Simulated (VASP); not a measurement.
Computed with PBEsol GGA, VASP's PBE PAW potentials (set 64) (plane waves; VASP).

A VASP calculation is set up with these files.

### INCAR
```
ALGO  =  Normal
CSHIFT  =  0.1
EDIFF  =  1E-7
ENCUT  =  520
GGA  =  PS
ISMEAR  =  0
LASPH  =  .TRUE.
LCHARG  =  .FALSE.
LMAXMIX  =  6
LOPTICS  =  .TRUE.
LREAL  =  .FALSE.
LWAVE  =  .FALSE.
NBANDS  =  66
NEDOS  =  1001
NELM  =  100
PREC  =  Accurate
SIGMA  =  0.01
SYSTEM  =  K2PtC2
```

POSCAR:
```
K2PtC2
1
    5.0917263538     0.0000000000    -0.0000000000
   -2.5458631769     4.4095643975     0.0000000000
   -0.0000000000    -0.0000000000     5.2022945329
K Pt C
2 1 2
Direct
  0.3333330000   0.6666670000   0.7734546678
  0.6666670000   0.3333330000   0.2265453322
  0.0000000000   1.0000000000   0.5000000000
  0.0000000000   0.0000000000   0.8777059689
  0.0000000000   0.0000000000   0.1222940311
```

**KPOINTS**
```
Automatic mesh
0
Gamma
 9 9 8
0 0 0
```

POTCAR, in this order: K_sv Pt C (PBE.64 set). Program: vasp_std.

The resulting files:

OSZICAR:
```
       N       E                     dE             d eps       ncg     rms          rms(c)
DAV:   1     0.267523230003E+03    0.26752E+03   -0.13755E+04 10692   0.487E+02
DAV:   2    -0.167837103551E+02   -0.28431E+03   -0.25031E+03 12178   0.169E+02
DAV:   3    -0.321887937193E+02   -0.15405E+02   -0.15141E+02 16408   0.341E+01
DAV:   4    -0.325672084157E+02   -0.37841E+00   -0.37539E+00 14656   0.400E+00
DAV:   5    -0.325710728192E+02   -0.38644E-02   -0.38640E-02 14184   0.440E-01    0.171E+01
DAV:   6    -0.291195001183E+02    0.34516E+01   -0.18463E+00 12114   0.653E+00    0.718E+00
DAV:   7    -0.287245547864E+02    0.39495E+00   -0.11648E+00 12476   0.321E+00    0.502E+00
DAV:   8    -0.286647631650E+02    0.59792E-01   -0.67995E-02 14648   0.102E+00    0.189E+00
DAV:   9    -0.286611459055E+02    0.36173E-02   -0.28644E-02 12592   0.481E-01    0.303E-01
DAV:  10    -0.286630130786E+02   -0.18672E-02   -0.23345E-03 12912   0.150E-01    0.152E-01
DAV:  11    -0.286636920173E+02   -0.67894E-03   -0.47065E-04 12248   0.689E-02    0.622E-02
DAV:  12    -0.286637847788E+02   -0.92761E-04   -0.65108E-05 12976   0.227E-02    0.216E-02
DAV:  13    -0.286638023510E+02   -0.17572E-04   -0.11472E-05 11968   0.113E-02    0.452E-03
DAV:  14    -0.286638032456E+02   -0.89461E-06   -0.81203E-07 14352   0.282E-03    0.212E-03
DAV:  15    -0.286638036709E+02   -0.42529E-06   -0.29958E-07 11912   0.163E-03    0.871E-04
DAV:  16    -0.286638036866E+02   -0.15727E-07   -0.23441E-08 11904   0.609E-04
   1 F= -.28663804E+02 E0= -.28663804E+02  d E =-.125469E-15
 imaginary and real dielectric function
```

### OUTCAR
```
------------------------ aborting loop because EDIFF is reached ----------------------------------------
  FORCE on cell =-STRESS in cart. coord.  units (eV):
  Direction    XX          YY          ZZ          XY          YZ          ZX
  --------------------------------------------------------------------------------------
  Total        0.0823385      0.0823385     -0.3835075      0.0000000     -0.0000000      0.0000000
  in kB        1.1294261      1.1294261     -5.2605204      0.0000000     -0.0000000      0.0000000
  external PRESSURE =      -1.0005561 kB  Pullay stress =       0.0000000 kB
  volume of cell :      116.80
      direct lattice vectors                 reciprocal lattice vectors
     5.091726354  0.000000000  0.000000000     0.196397043  0.113389885  0.000000000
    -2.545863177  4.409564397  0.000000000     0.000000000  0.226779770  0.000000000
     0.000000000  0.000000000  5.202294533     0.000000000  0.000000000  0.192222873
  FREE ENERGIE OF THE ION-ELECTRON SYSTEM (eV)
  ---------------------------------------------------
  free  energy   TOTEN  =       -28.6638036866 eV

  energy  without entropy=      -28.6638036866  energy(sigma->0) =      -28.66380369

 plasma frequency squared (from intraband transitions) (eV^2)
  --------------------------------------------------------------------------------------
       0.000      -0.000       0.000
       0.000       0.000       0.000
       0.000       0.000       0.000

 plasma frequency squared (from interband transitions, int dw w eps(2)(w)) (eV^2)
  --------------------------------------------------------------------------------------
     323.373       0.000      -0.000      -0.000       0.000       0.000
      -0.000       0.000     323.373       0.000      -0.000      -0.000
       0.000      -0.000      -0.000       0.000     345.305       0.000
```
(Selected blocks of OUTCAR.)

The dielectric response may not be converged in the k-mesh; for small gaps it tends to come out too large.

The structure comes from a computed database's K2PtC2 entry (P-3m1); how it stands against other phases isn't given here. It was relaxed first.
